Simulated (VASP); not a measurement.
# GaSb2 with BEEF-vdW: from relaxation to properties, part 2 of 4

What structure does GaSb2 take at this level, and what are its properties? The cell is invented: other elements were put on sites of a known structure type. It may not be a known or stable phase. The atoms of the start are displaced at random from the sites of a P6/mmm cell.

VASP 6.6.1; BEEF-vdW; plane waves and PAW (Ga_d, Sb); invented cell.

Still holding for the runs below: This run has no spin polarisation. Its electron count is odd, so without a moment it is a metal by construction. The k-mesh is coarse for a metal.

So far. Step 2 (Rough relaxation of the start cell): It ends with a largest force of 0.023 eV/Å and a pressure of 0.02 GPa.

## 3. Full relaxation (BEEF-vdW)

Properties are meant for the cell that this level of theory prefers, so cell and atoms are relaxed first (ISIF = 3) until forces and stress are small; EDIFFG sets the threshold.

INCAR reads:

```
SYSTEM = GaSb2
PREC = Accurate
ENCUT = 400
EDIFF = 1E-06
NELM = 100
ISMEAR = -1
SIGMA = 0.05
LREAL = .FALSE.
ALGO = Normal
GGA = BF
LUSE_VDW = .TRUE.
ZAB_VDW = -1.8867
LASPH = .TRUE.
NBANDS = 17
LORBIT = 11
LWAVE = .FALSE.
LCHARG = .FALSE.
IBRION = 2
NSW = 60
ISIF = 3
EDIFFG = -0.01
```

POSCAR reads:

```
GaSb2
1.0
    5.3067965970     -0.0029038403     -0.0035549286
   -2.6559207302      4.5933347736      0.0051000560
   -0.0028617070      0.0032775844      3.3104987109
Ga Sb
1 2
Direct
    0.0011512423      0.9975641072      0.0026713632
    0.3310168894      0.6650460277      0.4983198279
    0.6636048684      0.3336448652      0.5027728090
```

KPOINTS reads:

```
Automatic mesh
0
Gamma
5 5 7
0 0 0
```

Potentials, in the order of the species: Ga_d and Sb (PBE family, release 64).

On the command line:

```console
$ mpirun -np 1 vasp_std
```

Log:

```text
[banner, memory and clock lines left out]
running    1 mpi-ranks, on    1 nodes
 distrk:  each k-point on    1 cores,    1 groups
 distr:  one band on    1 cores,    1 groups

 POSCAR found type information on POSCAR GaSb
 POSCAR found :  2 types and       3 ions

     **************************************************************************
     Initializing libbeef V0.1.3 with the BEEF-vdW functional.
     **************************************************************************

 [... a notice as in an earlier step ...]

 [... a notice as in an earlier step ...]

 LDA part: xc-table for (Slater+PW92), standard interpolation
 POSCAR, INCAR and KPOINTS ok, starting setup
 FFT: planning ... GRIDC
 FFT: planning ... GRID_SOFT
 FFT: planning ... GRID
 WAVECAR not read
 entering main loop
       N       E                     dE             d eps       ncg     rms          rms(c)
DAV:   1     0.107925941418E+03    0.10793E+03   -0.89581E+03  3064   0.126E+03
DAV:   2     0.442491289936E+01   -0.10350E+03   -0.10153E+03  3586   0.272E+02
DAV:   3    -0.303006484903E+01   -0.74550E+01   -0.73450E+01  3727   0.691E+01
DAV:   4    -0.318449200304E+01   -0.15443E+00   -0.15409E+00  3444   0.100E+01
DAV:   5    -0.318823062987E+01   -0.37386E-02   -0.37379E-02  4208   0.157E+00    0.236E+00
DAV:   6    -0.318501477780E+01    0.32159E-02   -0.25607E-02  3602   0.195E+00    0.136E+00
DAV:   7    -0.318884991888E+01   -0.38351E-02   -0.16349E-02  3286   0.119E+00    0.110E-01
DAV:   8    -0.318918004041E+01   -0.33012E-03   -0.15724E-03  3873   0.469E-01    0.663E-02
DAV:   9    -0.318932200676E+01   -0.14197E-03   -0.25876E-04  3170   0.104E-01    0.124E-02
DAV:  10    -0.318933154277E+01   -0.95360E-05   -0.21697E-05  3477   0.305E-02    0.825E-03
DAV:  11    -0.318933237269E+01   -0.82991E-06   -0.30931E-06  3129   0.176E-02
   1 F= -.31893324E+01 E0= -.31809390E+01  d E =-.318933E+01
 curvature:   0.00 expect dE= 0.000E+00 dE for cont linesearch  0.000E+00
 trial: gam= 0.00000 g(F)=  0.253E-03 g(S)=  0.170E+00 ort = 0.000E+00 (trialstep = 0.100E+01)
 search vector abs. value=  0.170E+00
 bond charge predicted
       N       E                     dE             d eps       ncg     rms          rms(c)
DAV:   1    -0.368882286888E+01   -0.49949E+00   -0.99039E+00  3294   0.274E+01    0.370E+00
DAV:   2    -0.343610518306E+01    0.25272E+00   -0.46958E-01  3610   0.824E+00    0.211E+00
DAV:   3    -0.331440540379E+01    0.12170E+00   -0.11867E-01  3640   0.326E+00    0.319E-01
DAV:   4    -0.331259702155E+01    0.18084E-02   -0.17879E-02  3139   0.119E+00    0.826E-02
DAV:   5    -0.331250226339E+01    0.94758E-04   -0.62730E-04  3933   0.229E-01    0.352E-02
DAV:   6    -0.331249400564E+01    0.82577E-05   -0.39273E-05  3260   0.495E-02    0.599E-03
DAV:   7    -0.331249486585E+01   -0.86021E-06   -0.22251E-06  2988   0.111E-02
   2 F= -.33124949E+01 E0= -.33051696E+01  d E =-.123162E+00
[... from here on, the cycles between the ionic steps are left out ...]
   3 F= -.33255563E+01 E0= -.33180186E+01  d E =-.136224E+00
   4 F= -.33254952E+01 E0= -.33179727E+01  d E =-.136163E+00
   5 F= -.33304990E+01 E0= -.33225683E+01  d E =-.500383E-02
   6 F= -.33305236E+01 E0= -.33226138E+01  d E =-.502846E-02
   7 F= -.33308630E+01 E0= -.33229969E+01  d E =-.339353E-03
   8 F= -.33308624E+01 E0= -.33229908E+01  d E =-.338774E-03
   9 F= -.33308635E+01 E0= -.33229933E+01  d E =-.339892E-03
  10 F= -.33309199E+01 E0= -.33230557E+01  d E =-.564405E-04
  11 F= -.33310453E+01 E0= -.33231960E+01  d E =-.181820E-03
  12 F= -.33311043E+01 E0= -.33232755E+01  d E =-.240820E-03
 curvature:  -4.79 expect dE=-0.489E-03 dE for cont linesearch -0.117E-04
 ZBRENT: bracketing found
 ZBRENT: interpolating
 opt :   8.5704  next Energy=    -3.331116 (dE=-0.252E-03)
 bond charge predicted
       N       E                     dE             d eps       ncg     rms          rms(c)
DAV:   1    -0.333110723852E+01   -0.25223E-05   -0.24208E-02  3171   0.996E-01    0.364E-02
DAV:   2    -0.333112462425E+01   -0.17386E-04   -0.47147E-04  3301   0.181E-01    0.221E-02
DAV:   3    -0.333111320599E+01    0.11418E-04   -0.57295E-05  3552   0.918E-02    0.373E-03
DAV:   4    -0.333111290896E+01    0.29703E-06   -0.69794E-06  2655   0.323E-02
  13 F= -.33311129E+01 E0= -.33232784E+01  d E =-.249404E-03
 curvature:  -4.74 expect dE=-0.808E-04 dE for cont linesearch -0.967E-05
 trial: gam= 0.02148 g(F)=  0.380E-05 g(S)=  0.132E-04 ort = 0.110E-04 (trialstep = 0.255E+01)
 search vector abs. value=  0.175E-04
 reached required accuracy - stopping structural energy minimisation
```

Run time: 15 min. Hardware: 1 MPI rank of AMD EPYC 7R43, shared host; peak memory 0.41 GiB.

From OUTCAR (step 3):

```text
  LATTYP: Found a triclinic cell.
 ALAT       =     9.1837694967
 B/A-ratio  =     0.5771995897
 C/A-ratio  =     1.0647795650
 COS(alpha) =     0.0000603586
 COS(beta)  =     0.4710540584
 COS(gamma) =     0.8657023680

The static configuration has the point symmetry C_1 .

 Found     88 irreducible k-points:

   k-points           NKPTS =     88   k-points in BZ     NKDIM =     88   number of bands    NBANDS=     17

   dimension x,y,z NGX =    36 NGY =   36 NGZ =   24
   dimension x,y,z NGXF=    72 NGYF=   72 NGZF=   48

   ENCUT  =  400.0 eV  29.40 Ry    5.42 a.u.   8.65  8.65  5.40*2*pi/ulx,y,z

   NELECT =      23.0000    total number of electrons

 E-fermi :   6.3035

 k-point     1 :       0.0000    0.0000    0.0000
  band No.  band energies     occupation
    ...
      8       1.1109      2.00000
      9       2.6995      2.00000
     10       2.7006      2.00000
     11       4.1739      2.00000
     12       4.1758      2.00000
     13       9.5276      0.00000
     14      12.5011      0.00000
     15      12.5114      0.00000
     16      12.6533      0.00000
     17      13.2407      0.00000

 k-point     2 :       0.2000    0.0000    0.0000
  band No.  band energies     occupation
    ...
      8       0.4669      2.00000
      9       2.1378      2.00000
     10       3.1883      2.00000
     11       5.2316      2.00000
     12       5.8622      1.99971
     13       9.7537      0.00000
     14      10.6325      0.00000
     15      11.6896      0.00000
     16      12.2973      0.00000
     17      13.4942      0.00000

Total vdW correction in eV:      4.6192572

  Total        0.0118411      0.0195706     -0.0172698      0.0004277      0.0006316     -0.0003996
  in kB        0.2320113      0.3834623     -0.3383813      0.0083809      0.0123753     -0.0078296
  external PRESSURE =       0.0923641 kB  Pullay stress =       0.0000000 kB

  energy-cutoff  :      400.00
  volume of cell :       81.77
      direct lattice vectors                 reciprocal lattice vectors
     5.490166073 -0.000863613 -0.004008326     0.182160468  0.105264810  0.000078660
    -2.745842724  4.751669530  0.005164946     0.000032943  0.210471628 -0.000225702
    -0.003296473  0.003362083  3.134732147     0.000232871 -0.000212184  0.319006995

 POSITION                                       TOTAL-FORCE (eV/Angst)
 -----------------------------------------------------------------------------------
      2.74188      4.74390      0.01063        -0.004914      0.001746      0.002637
     -0.00746      3.16376      1.56587         0.003658     -0.002926      0.001537
      2.73799      1.57953      1.57234         0.001256      0.001180     -0.004175
 -----------------------------------------------------------------------------------
    total drift:                               -0.001714     -0.000314      0.004103

  FREE ENERGIE OF THE ION-ELECTRON SYSTEM (eV)
  ---------------------------------------------------
  free  energy   TOTEN  =        -3.3311129090 eV

  energy  without entropy=       -3.3154439307  energy(sigma->0) =       -3.32327842

Total vdW correction in eV:      4.6192487

 total charge
# of ion       s       p       d       tot
------------------------------------------
    1        1.168   0.353   9.935  11.456
    2        1.241   1.086   0.035   2.362
    3        1.241   1.086   0.035   2.362
--------------------------------------------------
tot          3.650   2.525  10.005  16.180

[... 2 parts as in an earlier step ...]

[... 7 further parts left out ...]
```

CONTCAR:

```
GaSb2
   1.00000000000000
     5.4901660731793811   -0.0008636133723065   -0.0040083262372426
    -2.7458427244401431    4.7516695302443690    0.0051649459439050
    -0.0032964732688445    0.0033620825204606    3.1347321465680285
  Ga              Sb
     1     2
Direct
     0.9988288120082642    0.9985436469734782    0.0030234798896656
     0.3317969245599882    0.6655290910353110    0.4988508713418201
     0.6651472635317421    0.3321822620912106    0.5018896488685131
```

The steps of the relaxation:

```csv
step,energy less that of the first step (eV),largest force (eV/Å),pressure (GPa),volume (Å³)
1,0.0000,0.0576,1.10,80.67
2,-0.1232,0.0325,-0.42,82.74
3,-0.1362,0.0307,-0.82,83.51
4,-0.1362,0.0308,-0.80,83.46
5,-0.1412,0.0277,-0.06,81.76
6,-0.1412,0.0282,-0.10,81.87
7,-0.1415,0.0244,0.06,81.60
8,-0.1415,0.0257,-0.01,81.62
9,-0.1415,0.0244,0.02,81.61
10,-0.1416,0.0220,-0.03,81.63
11,-0.1417,0.0140,-0.03,81.69
12,-0.1418,0.0060,-0.08,81.80
13,-0.1418,0.0058,0.01,81.77
```

```csv
cell as run,before,after,change
a (Å),5.307,5.490,+3.5 %
b (Å),5.306,5.488,+3.4 %
c (Å),3.311,3.135,-5.3 %
β (°),90.09,90.10,+0.0 %
γ (°),120.07,120.03,-0.0 %
volume (Å³/atom),26.89,27.26,+1.4 %
```

The atoms that moved most (Å, as changes of fractional coordinates times the final cell):

```csv
atom,dx,dy,dz,length
Ga1,-0.015,0.005,0.001,0.016
Sb3,0.012,-0.007,-0.003,0.015
```

The relaxed structure:

```cif
data_structure
_symmetry_space_group_name_H-M 'P 1'
_symmetry_Int_Tables_number 1
_cell_length_a 5.4902
_cell_length_b 5.4880
_cell_length_c 3.1347
_cell_angle_alpha 89.863
_cell_angle_beta 90.102
_cell_angle_gamma 120.031
_cell_volume 81.77
loop_
_atom_site_label
_atom_site_type_symbol
_atom_site_fract_x
_atom_site_fract_y
_atom_site_fract_z
_atom_site_occupancy
Ga1 Ga 0.99883 0.99854 0.00302 1
Sb2 Sb 0.33180 0.66553 0.49885 1
Sb3 Sb 0.66515 0.33218 0.50189 1
```

This step gave:

```yaml
irreducible_k_points: 88
free_energy_toten: -3.331 eV
energy_at_zero_smearing: -3.323 eV
fermi_energy: 6.303 eV
pressure: 0.009236 GPa
scf_cycles_over_all_ionic_steps: 75
```

It ends with a largest force of 0.006 eV/Å and a pressure of 0.01 GPa.

## 4. Second relaxation

A relaxation keeps the plane waves of the cell it began with, so it is repeated from the new cell, on a basis made for it.

INCAR is that of step 3.

POSCAR reads:

```
GaSb2
1.0
    4.7544320500     -2.7432402800      0.0000000000
    4.7544320500      2.7432402800      0.0000000000
   -0.0075596800      0.0000000000      3.1347265700
Ga Sb
1 2
Direct
    0.9988288120      0.9988288120      0.0030234800
    0.3318201460      0.3318201460      0.4988508710
    0.6651687300      0.6651687300      0.5018896490
```

KPOINTS is that of step 3.

The cell reached was symmetrised within 0.01 Å before this step, which raises the operations from 1 to 2, which the run then keeps.

On the command line:

```console
$ mpirun -np 1 vasp_std
```

Log:

```text
[... set-up lines as in an earlier step ...]
 entering main loop
       N       E                     dE             d eps       ncg     rms          rms(c)
DAV:   1     0.109152437434E+03    0.10915E+03   -0.89105E+03  1879   0.126E+03
DAV:   2     0.451665259717E+01   -0.10464E+03   -0.10261E+03  2215   0.276E+02
DAV:   3    -0.314803888816E+01   -0.76647E+01   -0.75844E+01  2276   0.700E+01
DAV:   4    -0.332286440668E+01   -0.17483E+00   -0.17336E+00  2107   0.107E+01
DAV:   5    -0.332695385717E+01   -0.40895E-02   -0.40880E-02  2488   0.161E+00    0.230E+00
DAV:   6    -0.332683190981E+01    0.12195E-03   -0.25202E-02  2270   0.194E+00    0.132E+00
DAV:   7    -0.333205134040E+01   -0.52194E-02   -0.14491E-02  1958   0.116E+00    0.113E-01
DAV:   8    -0.333240547875E+01   -0.35414E-03   -0.12855E-03  2343   0.432E-01    0.749E-02
DAV:   9    -0.333255320633E+01   -0.14773E-03   -0.22231E-04  1969   0.112E-01    0.156E-02
DAV:  10    -0.333257200060E+01   -0.18794E-04   -0.36950E-05  2004   0.464E-02    0.106E-02
DAV:  11    -0.333257178089E+01    0.21971E-06   -0.25268E-06  1911   0.138E-02
   1 F= -.33325718E+01 E0= -.33247420E+01  d E =-.333257E+01
 curvature:   0.00 expect dE= 0.000E+00 dE for cont linesearch  0.000E+00
 trial: gam= 0.00000 g(F)=  0.286E-05 g(S)=  0.998E-04 ort = 0.000E+00 (trialstep = 0.100E+01)
 search vector abs. value=  0.103E-03
 bond charge predicted
       N       E                     dE             d eps       ncg     rms          rms(c)
DAV:   1    -0.333320629312E+01   -0.63429E-03   -0.10035E-02  2314   0.117E+00    0.142E-01
DAV:   2    -0.333275037494E+01    0.45592E-03   -0.10075E-03  2172   0.419E-01    0.667E-02
DAV:   3    -0.333262706572E+01    0.12331E-03   -0.19819E-04  2326   0.165E-01    0.134E-02
DAV:   4    -0.333261944417E+01    0.76216E-05   -0.13702E-05  2080   0.409E-02    0.602E-03
DAV:   5    -0.333261933569E+01    0.10848E-06   -0.13804E-06  1051   0.127E-02
   2 F= -.33326193E+01 E0= -.33247605E+01  d E =-.475548E-04
 trial-energy change:   -0.000048  1 .order   -0.000042   -0.000103    0.000018
 step:   0.8796(harm=  0.8529)  dis= 0.00019  next Energy=    -3.332620 (dE=-0.486E-04)
 reached required accuracy - stopping structural energy minimisation
```

The job ended after 2 min (1 MPI rank; peak memory 0.35 GiB).

OUTCAR, selected parts (step 4):

```text
  LATTYP: Found a base centered monoclinic cell.
 ALAT       =     9.5088641000
 B/A-ratio  =     0.5769859052
 C/A-ratio  =     0.3296645795
 COS(beta)  =    -0.0024115845

 Subroutine GETGRP returns: Found  2 space group operations
 (whereof  2 operations were pure point group operations)

The static configuration has the point symmetry C_1h.

 Found     54 irreducible k-points:

   k-points           NKPTS =     54   k-points in BZ     NKDIM =     54   number of bands    NBANDS=     17

   dimension x,y,z NGX =    36 NGY =   36 NGZ =   20
   dimension x,y,z NGXF=    72 NGYF=   72 NGZF=   40

   ENCUT  =  400.0 eV  29.40 Ry    5.42 a.u.   8.95  8.95  5.11*2*pi/ulx,y,z

   NELECT =      23.0000    total number of electrons

 E-fermi :   6.3236

 k-point     1 :       0.0000    0.0000    0.0000
  band No.  band energies     occupation
    ...
      8       1.1269      2.00000
      9       2.7106      2.00000
     10       2.7107      2.00000
     11       4.1855      2.00000
     12       4.1861      2.00000
     13       9.5679      0.00000
     14      12.5292      0.00000
     15      12.5354      0.00000
     16      12.7005      0.00000
     17      13.2762      0.00000

 k-point     2 :       0.2000    0.0000    0.0000
  band No.  band energies     occupation
    ...
      8       0.4803      2.00000
      9       2.1471      2.00000
     10       3.1994      2.00000
     11       5.2444      2.00000
     12       5.8783      1.99973
     13       9.7945      0.00000
     14      10.6557      0.00000
     15      11.7126      0.00000
     16      12.3434      0.00000
     17      13.5304      0.00000

Total vdW correction in eV:      4.6161136

  Total        0.0020536      0.0090007      0.0144685      0.0000000      0.0000000     -0.0021198
  in kB        0.0403137      0.1766880      0.2840232      0.0000000      0.0000000     -0.0416126
  external PRESSURE =       0.1670083 kB  Pullay stress =       0.0000000 kB

  energy-cutoff  :      400.00
  volume of cell :       81.62
      direct lattice vectors                 reciprocal lattice vectors
     4.752346036 -2.742500120 -0.000127788     0.105211201 -0.182315398  0.000256740
     4.752346036  2.742500120 -0.000127788     0.105211201  0.182315398  0.000256740
    -0.007640618  0.000000000  3.131099777     0.000008588  0.000000000  0.319376621

 POSITION                                       TOTAL-FORCE (eV/Angst)
 -----------------------------------------------------------------------------------
      9.49331      0.00000      0.00920        -0.003648      0.000000     -0.000077
      3.15025      0.00000      1.56201         0.002924      0.000000      0.002811
      6.31841      0.00000      1.57116         0.000724      0.000000     -0.002734
 -----------------------------------------------------------------------------------
    total drift:                                0.000267     -0.000000      0.000139

  FREE ENERGIE OF THE ION-ELECTRON SYSTEM (eV)
  ---------------------------------------------------
  free  energy   TOTEN  =        -3.3326193357 eV

  energy  without entropy=       -3.3169017029  energy(sigma->0) =       -3.32476052

Total vdW correction in eV:      4.6161203

 total charge
# of ion       s       p       d       tot
------------------------------------------
    1        1.167   0.354   9.936  11.457
    2        1.241   1.087   0.035   2.363
    3        1.241   1.087   0.035   2.363
--------------------------------------------------
tot          3.649   2.528  10.005  16.182

[... 1 part as in an earlier step ...]

[... 7 further parts left out ...]
```

The run keeps the 2 symmetry operations of its start, so it cannot find a distortion of lower symmetry.

The steps of the relaxation:

```csv
step,energy less that of the first step (eV),largest force (eV/Å),pressure (GPa),volume (Å³)
1,0.0000,0.0053,-0.08,81.77
2,0.0000,0.0041,0.02,81.62
```

```csv
cell as run,before,after,change
a (Å),5.489,5.487,-0.0 %
b (Å),5.489,5.487,-0.0 %
c (Å),3.135,3.131,-0.1 %
volume (Å³/atom),27.26,27.21,-0.2 %
```

The relaxed structure:

```
Ga Sb
1.0
     4.75235   -2.74250   -0.00013
     4.75235    2.74250   -0.00013
    -0.00764    0.00000    3.13110
Ga Sb
1 2
Cartesian
  9.4933 0.0000 0.0092
  3.1503 0.0000 1.5620
  6.3184 0.0000 1.5712
```

Numbers from this step:

```yaml
irreducible_k_points: 54
symmetry_operations: 2
free_energy_toten: -3.333 eV
energy_at_zero_smearing: -3.325 eV
fermi_energy: 6.324 eV
pressure: 0.01670 GPa
scf_cycles_over_all_ionic_steps: 16
```

It ends with a largest force of 0.004 eV/Å and a pressure of 0.02 GPa.

(Continued in part 3 of 4.)

[Lines on the potential files, build, host, timing and source positions are cut from VASP's logs without a mark.]

[Logs are printed without paths, hosts, clocks, repeated set-up lines and the standing remarks that a program may print on its own settings, such as how far it seeks lower states.]

[Hosts, paths, dates, database ids (printed as entryN), source tags and the programs' standing remarks are cut or masked in the printed files.]

[A measured line is paired with the nearest computed mode of its activity, which favours agreement.]

[In band tables of VASP the shares of atoms and orbitals are scaled to a sum of 1 inside the atoms' spheres.]
